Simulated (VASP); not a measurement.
OSZICAR of a VASP run on ZrSe$_{2}$ (1T layered):

### OSZICAR
```
       N       E                     dE             d eps       ncg     rms          rms(c)
DAV:   1     0.171920469554E+03    0.17192E+03   -0.12608E+04  2688   0.141E+03
DAV:   2    -0.121575229661E+02   -0.18408E+03   -0.18224E+03  3608   0.334E+02
DAV:   3    -0.198031349915E+02   -0.76456E+01   -0.76084E+01  4240   0.617E+01
DAV:   4    -0.199793736652E+02   -0.17624E+00   -0.17602E+00  3552   0.832E+00
DAV:   5    -0.199823815932E+02   -0.30079E-02   -0.30079E-02  4024   0.903E-01    0.252E+01
DAV:   6    -0.194845260728E+02    0.49786E+00   -0.92256E-01  3312   0.685E+00    0.128E+01
DAV:   7    -0.194074947014E+02    0.77031E-01   -0.56948E-01  3512   0.492E+00    0.130E+00
DAV:   8    -0.194046723162E+02    0.28224E-02   -0.58785E-02  3160   0.185E+00    0.494E-01
DAV:   9    -0.194044726497E+02    0.19967E-03   -0.35498E-03  3600   0.409E-01    0.231E-01
DAV:  10    -0.194044471859E+02    0.25464E-04   -0.14242E-04  3296   0.110E-01    0.694E-02
DAV:  11    -0.194044323470E+02    0.14839E-04   -0.81563E-05  3728   0.721E-02    0.731E-03
DAV:  12    -0.194044325876E+02   -0.24055E-06   -0.36842E-06  3200   0.154E-02
   1 F= -.61678193E+01 E0= -.61680800E+01  d E =-.616782E+01
```

Which electronic solver shows in the log?

It is blocked Davidson (ALGO = Normal, or the opening steps of other solvers). The INCAR had ALGO = Normal.

Can the final energy be trusted as converged?

The calculation finished and met its thresholds. It stopped with EDIFF = 1E-6, NELM = 100, NSW = 40 and EDIFFG = -0.02 after 1 ionic step (LDA (Ceperley-Alder, Perdew-Zunger), plane waves, VASP's LDA PAW potentials (set 64)).

The compound is ZrSe2 in the 1T layered structure. It was relaxed first under an external pressure of 45 GPa, which this run applies too (PSTRESS = 450, in kbar). F and E0 on the last line therefore include the pressure–volume term: F is an enthalpy, while the energy itself is the -19.404 eV of the last DAV line.
